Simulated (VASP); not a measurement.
# ZrGa2 (Cmcm) in VASP: single point with r2SCAN

Aim: the single point of ZrGa2 with r2SCAN.

Everything below comes from runs of VASP 6.6.1. Logs are shortened: lines on timing, memory, paths and dates and some standing lists are left out, and cuts for length are marked.

## 1. The cell of the first run

The structure is orthorhombic, space group Cmcm (No. 63). Conventional cell: a = 3.860 Å, b = 15.253 Å, c = 3.830 Å, α = 90.00°, β = 90.00°, γ = 90.00°. Ga (site symmetry m2m) has 8 Ga at 2.72 to 3.49 Å and 4 Zr at 2.91 to 2.92 Å within 3.6 Å. Within 3.5 Å of Ga (site symmetry m2m) lie 6 Ga at 2.63 to 3.49 Å and 6 Zr at 2.81 to 3.17 Å. Zr (site symmetry m2m) has 10 Ga at 2.81 to 3.17 Å and 6 Zr at 3.76 to 3.86 Å within 3.9 Å.

## 2. Single point, r2SCAN

POSCAR

```
ZrGa2
1.0
    3.8595390000      0.0000000000      0.0000000000
    1.9297690000     -7.6262890000      0.0000000000
    0.0000000000      0.0000000000     -3.8303070000
Ga Zr
4 2
Direct
    0.7500000000      0.5000000000      0.7500000000
    0.2500000000      0.5000000000      0.2500000000
    0.4410000000      0.1180000000      0.7500000000
    0.5590000000      0.8820000000      0.2500000000
    0.1060000000      0.7880000000      0.7500000000
    0.8940000000      0.2120000000      0.2500000000
```

INCAR.step1

```
SYSTEM = ZrGa2
ALGO = Normal
EDIFF = 1E-5
ENCUT = 550
GGA = PE
GGA_COMPAT = .FALSE.
ISMEAR = -1
LASPH = .TRUE.
LCHARG = .FALSE.
LREAL = .FALSE.
LWAVE = .TRUE.
NBANDS = 47
NELM = 120
PREC = Accurate
SIGMA = 0.1
```

INCAR.step2

```
SYSTEM = ZrGa2
ALGO = Normal
EDIFF = 1E-6
ENCUT = 550
GGA_COMPAT = .FALSE.
ISIF = 2
ISMEAR = -1
ISTART = 1
LASPH = .TRUE.
LCHARG = .FALSE.
LMIXTAU = .TRUE.
LREAL = .FALSE.
LWAVE = .FALSE.
METAGGA = R2SCAN
NBANDS = 47
NELM = 120
PREC = Accurate
SIGMA = 0.1
```

KPOINTS

```
k-points
0
G
  8 8 8
  0 0 0
```

Potentials or basis: VASP PAW PBE potentials, release 64 (Ga_d, Zr_sv).

On the command line:

```sh
$ cat potpaw_PBE.64/Ga_d/POTCAR potpaw_PBE.64/Zr_sv/POTCAR > POTCAR
$ cp INCAR.step1 INCAR
$ mpirun -np 1 vasp_std > vasp.out
$ cp INCAR.step2 INCAR
$ mpirun -np 1 vasp_std > vasp.out
```

OUTCAR:

```text
SYSTEM = ZrGa2
   EDIFF = 1E-6
   ENCUT = 550
   ISIF = 2
   ISMEAR = -1
   ISTART = 1
   LASPH = .TRUE.
   LREAL = .FALSE.
   METAGGA = R2SCAN
   NELM = 120
   PREC = Accurate

 ion  position               nearest neighbor table
   1  0.750  0.500  0.750-   2 2.72   2 2.72   2 2.72   2 2.72   6 2.91   6 2.91   5 2.92   5 2.92

   2  0.250  0.500  0.250-   1 2.72   1 2.72   1 2.72   1 2.72   5 2.91   5 2.91   6 2.92   6 2.92

   3  0.441  0.118  0.750-   4 2.63   4 2.63   6 2.81   6 2.81   6 2.81   6 2.81   5 3.17   5 3.17

   4  0.559  0.882  0.250-   3 2.63   3 2.63   5 2.81   5 2.81   5 2.81   5 2.81   6 3.17   6 3.17

   5  0.106  0.788  0.750-   4 2.81   4 2.81   4 2.81   4 2.81   2 2.91   2 2.91   1 2.92   1 2.92
                             3 3.17   3 3.17   6 3.76   6 3.76
   6  0.894  0.212  0.250-   3 2.81   3 2.81   3 2.81   3 2.81   1 2.91   1 2.91   2 2.92   2 2.92
                             4 3.17   4 3.17   5 3.76   5 3.76

  LATTYP: Found a base centered orthorhombic cell.
 ALAT       =     3.8595390000
 B/A-ratio  =     3.9519170554
 C/A-ratio  =     0.9924260384

  Lattice vectors:

 A1 = (   1.9297700000,   7.6262890000,   0.0000000000)
 A2 = (   1.9297690000,  -7.6262890000,   0.0000000000)
 A3 = (   0.0000000000,   0.0000000000,  -3.8303070000)

Analysis of symmetry for initial positions (statically):
=====================================================================
 Subroutine PRICEL returns:
 Original cell was already a primitive cell.

 Routine SETGRP: Setting up the symmetry group for a
 base centered orthorhombic supercell.

 Subroutine GETGRP returns: Found  8 space group operations
 (whereof  4 operations were pure point group operations)
 out of a pool of  8 trial point group operations.

The static configuration has the point symmetry C_2h.
 The point group associated with its full space group is D_2h.

Analysis of symmetry for dynamics (positions and initial velocities):
=====================================================================
 Subroutine PRICEL returns:
 Original cell was already a primitive cell.

 Routine SETGRP: Setting up the symmetry group for a
 base centered orthorhombic supercell.

 Subroutine GETGRP returns: Found  8 space group operations
 (whereof  4 operations were pure point group operations)
 out of a pool of  8 trial point group operations.

The dynamic configuration has the point symmetry C_2h.
 The point group associated with its full space group is D_2h.

 Subroutine INISYM returns: Found  8 space group operations
 (whereof  4 operations are pure point group operations),
 and found     1 'primitive' translations

----------------------------------------------------------------------------------------

                                     Primitive cell

  volume of cell :     112.7411

  direct lattice vectors                    reciprocal lattice vectors
     3.859539000  0.000000000  0.000000000     0.259098302  0.065562670  0.000000000
     1.929769000 -7.626289000  0.000000000     0.000000000 -0.131125374  0.000000000
     0.000000000  0.000000000 -3.830307000     0.000000000  0.000000000 -0.261075679

  length of vectors
     3.859539000  7.866656997  3.830307000     0.267264651  0.131125374  0.261075679

  position of ions in fractional coordinates (direct lattice)
     0.750000000  0.500000000  0.750000000
     0.250000000  0.500000000  0.250000000
     0.441000000  0.118000000  0.750000000
     0.559000000  0.882000000  0.250000000
     0.106000000  0.788000000  0.750000000
     0.894000000  0.212000000  0.250000000

  ion indices of the primitive-cell ions
   primitive index   ion index
                 1           1
                 2           2
                 3           3
                 4           4
                 5           5
                 6           6

----------------------------------------------------------------------------------------

 KPOINTS: k-points

Automatic generation of k-mesh.
 Grid dimensions read from file:
 generate k-points for:    8    8    8

 Generating k-lattice:

  Cartesian coordinates                     Fractional coordinates (reciprocal lattice)
     0.032387288  0.008195334  0.000000000     0.125000000  0.000000000  0.000000000
     0.000000000 -0.016390672  0.000000000     0.000000000  0.125000000  0.000000000
     0.000000000  0.000000000 -0.032634460     0.000000000  0.000000000  0.125000000

  Length of vectors
     0.033408081  0.016390672  0.032634460

  Shift w.r.t. Gamma in fractional coordinates (k-lattice)
     0.000000000  0.000000000  0.000000000

 Subroutine IBZKPT returns following result:
 ===========================================

 Found    105 irreducible k-points:

 Following reciprocal coordinates:
            Coordinates               Weight
  0.000000  0.000000  0.000000      1.000000
  0.125000  0.000000  0.000000      4.000000
  0.250000  0.000000  0.000000      4.000000
  0.375000  0.000000  0.000000      4.000000
  0.500000  0.000000  0.000000      2.000000
  0.000000  0.125000  0.000000      2.000000
[... 16 lines left out ...]
  0.125000  0.000000  0.125000      8.000000
  0.250000  0.000000  0.125000      8.000000
 [... further k-points ...]
   k-points           NKPTS =    105   k-points in BZ     NKDIM =    105   number of bands    NBANDS=     47
   number of dos      NEDOS =    301   number of ions     NIONS =      6
   total plane-waves  NPLWV =  54000
   dimension x,y,z NGX =    30 NGY =   60 NGZ =   30
   dimension x,y,z NGXF=    60 NGYF=  120 NGZF=   60
   ions per type =               4   2
   NGX,Y,Z   is equivalent  to a cutoff of  12.92, 12.68, 13.02 a.u.
   NGXF,Y,Z  is equivalent  to a cutoff of  25.84, 25.36, 26.04 a.u.
 SYSTEM =  ZrGa2
   PREC   = accura    normal or accurate (medium, high low for compatibility)
   ISTART =      1    job   : 0-new  1-cont  2-samecut
   ICHARG =      0    charge: 1-file 2-atom 10-const
   ISPIN  =      1    spin polarized calculation?
   LNONCOLLINEAR =      F non collinear calculations
   LSORBIT =      F    spin-orbit coupling
   LASPH  =      T    aspherical Exc in radial PAW
   ENCUT  =  550.0 eV  40.42 Ry    6.36 a.u.   7.38 15.04  7.32*2*pi/ulx,y,z
   NELM   =    120;   NELMIN=  2; NELMDL=  0     # of ELM steps
   EDIFF  = 0.1E-05   stopping-criterion for ELM
   LREAL  =      F    real-space projection
   EDIFFG = 0.1E-04   stopping-criterion for IOM
   NSW    =      0    number of steps for IOM
   IBRION =     -1    ionic relax: 0-MD 1-quasi-New 2-CG
   NFREE  =      0    steps in history (QN), initial steepest desc. (CG)
   ISIF   =      2    stress and relaxation
   ISYM   =      2    0-nonsym 1-usesym 2-fastsym
   POTIM  = 0.5000    time-step for ionic-motion
   TEBEG  =    0.0;   TEEND  =   0.0 temperature during run
   PSTRESS=    0.0 pullay stress
   NELECT =      76.0000    total number of electrons
   NUPDOWN=      -1.0000    fix difference up-down
   EMIN   =  10.00;   EMAX   =-10.00  energy-range for DOS
   EFERMI =   0.00;   METHOD = LEGACY
   ISMEAR =    -1;   SIGMA  =   0.10  broadening in eV -4-tet -1-fermi 0-gaus
   EFERMI_NEDOS =   21; number of points for ismear=-14 and -15
   IALGO  =     38    algorithm
   IMIX   =      4    mixing-type and parameters
     AMIX     =   0.40;   BMIX     =  1.00
     AMIX_MAG =   1.60;   BMIX_MAG =  1.00
  volume/ion in A,a.u.               =      18.79       126.80
  Fermi-wavevector in a.u.,A,eV,Ry     =   1.435441  2.712590 28.034670  2.060490
  Thomas-Fermi vector in A             =   2.554739
   LORBIT       =      0    0 simple, 1 ext, 2 COOP (PROOUT), +10 PAW based schemes
   METAGGA = R2SCAN    functional components
   LHFCALC =     F    Hartree Fock is set to
   AEXX    =    0.0000 exact exchange contribution
   IVDW    =     0    specifies the selected vdW correction
   LEPSILON=     F    determine dielectric tensor
   LRPA    =     F    only Hartree local field effects (RPA)
 non-spin polarized calculation
  energy-cutoff  :      550.00
  volume of cell :      112.74
 maximum number of plane-waves:      3337
 NGX is ok and might be reduce to    30
   NGX = 15   NGY = 31   NGZ = 15

 number of electron      76.0000038 magnetization

 Free energy of the ion-electron system (eV)
  ---------------------------------------------------
  ext. energy  EPLUGINS =         0.00000000
  ---------------------------------------------------
  free energy    TOTEN  =       -93.81260416 eV

  energy without entropy =      -93.66743382  energy(sigma->0) =      -93.74001899

 E-fermi :   6.9378     XC(G=0): -12.4833

 val. band max:        6.9377486863   @ k =   0.0000   0.5000   0.1250
 cond. band min:       6.9410917749   @ k =   0.0000   0.5000   0.2500
 fundamental gap:      0.0033430886
 Fermi energy:         6.9377772055

 k-point     1 :       0.0000    0.0000    0.0000
  band No.  band energies     occupation
      1     -43.3823      2.00000
      2     -43.3751      2.00000
      3     -20.8246      2.00000
      4     -20.7267      2.00000
      5     -20.6931      2.00000
      6     -20.6868      2.00000
[... 39 lines left out ...]
     46      10.9771      0.00000
     47      11.7972      0.00000

 k-point     2 :       0.1250    0.0000    0.0000
  band No.  band energies     occupation
      1     -43.3814      2.00000
      2     -43.3744      2.00000
      3     -20.8218      2.00000
      4     -20.7257      2.00000
      5     -20.7100      2.00000
      6     -20.6966      2.00000
[... 39 lines left out ...]
     46      11.1246      0.00000
     47      11.9895      0.00000

 k-point     3 :       0.2500    0.0000    0.0000
  band No.  band energies     occupation
      1     -43.3795      2.00000
      2     -43.3726      2.00000
      3     -20.8150      2.00000
      4     -20.7507      2.00000
      5     -20.7345      2.00000
      6     -20.7231      2.00000
[... 39 lines left out ...]
     46      11.0413      0.00000
     47      11.7361      0.00000

 k-point     4 :       0.3750    0.0000    0.0000
  band No.  band energies     occupation
      1     -43.3776      2.00000
      2     -43.3708      2.00000
      3     -20.8081      2.00000
      4     -20.7908      2.00000
      5     -20.7718      2.00000
      6     -20.7208      2.00000
[... 939 lines left out ...]
     46      11.3866      0.00000
     47      11.4097      0.00000

 k-point    23 :       0.1250    0.0000    0.1250
  band No.  band energies     occupation
      1     -43.3804      2.00000
      2     -43.3738      2.00000
      3     -20.8173      2.00000
      4     -20.7314      2.00000
      5     -20.7082      2.00000
      6     -20.6982      2.00000
[... 39 lines left out ...]
     46      11.2040      0.00000
     47      12.0764      0.00000

 k-point    24 :       0.2500    0.0000    0.1250
  band No.  band energies     occupation
      1     -43.3784      2.00000
      2     -43.3720      2.00000
      3     -20.8106      2.00000
      4     -20.7482      2.00000
      5     -20.7332      2.00000
      6     -20.7291      2.00000
[... 39 lines left out ...]
     46      11.4866      0.00000
     47      11.8392      0.00000

 [... further k-points ...]
[... 5 lines left out ...]
  --------------------------------------------------------------------------------------
  -------------------------------------------------------------------------------------
  Total        0.7044164     -2.3171162      0.3412455     -0.0000002     -0.0000000      0.0000000
  in kB       10.0105462    -32.9288165      4.8494803     -0.0000022     -0.0000000      0.0000000
  external PRESSURE =      -6.0229300 kB  Pullay stress =       0.0000000 kB

 VOLUME and BASIS-vectors are now :
 -----------------------------------------------------------------------------
  energy-cutoff  :      550.00
  volume of cell :      112.74
      direct lattice vectors                 reciprocal lattice vectors
     3.859539000  0.000000000  0.000000000     0.259098302  0.065562670  0.000000000
     1.929769000 -7.626289000  0.000000000     0.000000000 -0.131125374  0.000000000
     0.000000000  0.000000000 -3.830307000     0.000000000  0.000000000 -0.261075679

 POSITION                                       TOTAL-FORCE (eV/Angst)
 -----------------------------------------------------------------------------------
      3.85954     -3.81314     -2.87273         0.000000      0.044052      0.000000
      1.92977     -3.81314     -0.95758        -0.000000     -0.044052     -0.000000
      1.92977     -0.89990     -2.87273         0.000000      0.179489     -0.000000
      3.85954     -6.72639     -0.95758        -0.000000     -0.179489      0.000000
      1.92977     -6.00952     -2.87273        -0.000000     -1.302462      0.000000
      3.85954     -1.61677     -0.95758         0.000000      1.302462      0.000000
 -----------------------------------------------------------------------------------
    total drift:                               -0.000000      0.000000      0.000000

  FREE ENERGIE OF THE ION-ELECTRON SYSTEM (eV)
  ---------------------------------------------------
  free  energy   TOTEN  =       -93.8126041588 eV

  energy  without entropy=      -93.6674338229  energy(sigma->0) =      -93.74001899
```

Wall time 41 min (1 thread of Oxide Virtual Turin-like, shared host); peak memory 0.52 GiB.

What came out:

```
Free energy            : -93.8126 eV
Pressure               : -0.6 GPa
Largest force          : 1.302 eV/Å
Band gap on the k mesh : zero (bands 38 and 39 overlap by 1.53 eV)
```

Forces in eV/Å, atoms in the order of the input:
```
Ga   0.000  0.044  0.000
Ga   0.000 -0.044  0.000
Ga   0.000  0.179  0.000
Ga   0.000 -0.179  0.000
Zr   0.000 -1.302  0.000
Zr   0.000  1.302  0.000
```

Levels at points of the mesh, in eV from the Fermi level:
| k point | band 34 | band 35 | band 36 | band 37 | band 38 | band 39 | band 40 | band 41 | band 42 | band 43 |
| --- | --- | --- | --- | --- | --- | --- | --- | --- | --- | --- |
| (0.00, 0.00, 0.00) | -0.82 | -0.74 | -0.59 | -0.39 | -0.10 | 0.51 | 2.39 | 2.49 | 2.60 | 2.62 |
| (0.50, 0.00, 0.00) | -2.56 | -1.02 | -0.66 | 0.26 | 0.29 | 0.75 | 1.14 | 1.74 | 3.28 | 3.45 |
| (0.00, 0.50, 0.00) | -0.87 | -0.85 | -0.43 | -0.04 | 0.27 | 0.58 | 2.27 | 2.37 | 2.63 | 2.70 |
| (0.00, 0.00, 0.50) | -3.05 | -0.54 | -0.54 | -0.17 | -0.17 | 1.73 | 1.73 | 2.54 | 2.54 | 3.58 |
| (0.50, 0.00, 0.50) | -3.44 | -1.78 | -1.78 | -1.11 | -1.11 | -0.56 | -0.56 | 3.61 | 3.61 | 3.73 |
| (0.00, 0.50, 0.50) | -1.87 | -0.89 | -0.89 | -0.37 | -0.37 | 1.20 | 1.20 | 1.90 | 1.90 | 3.58 |

Caveat: the PAW data sets were made with another functional, which shifts forces and pressure a little.
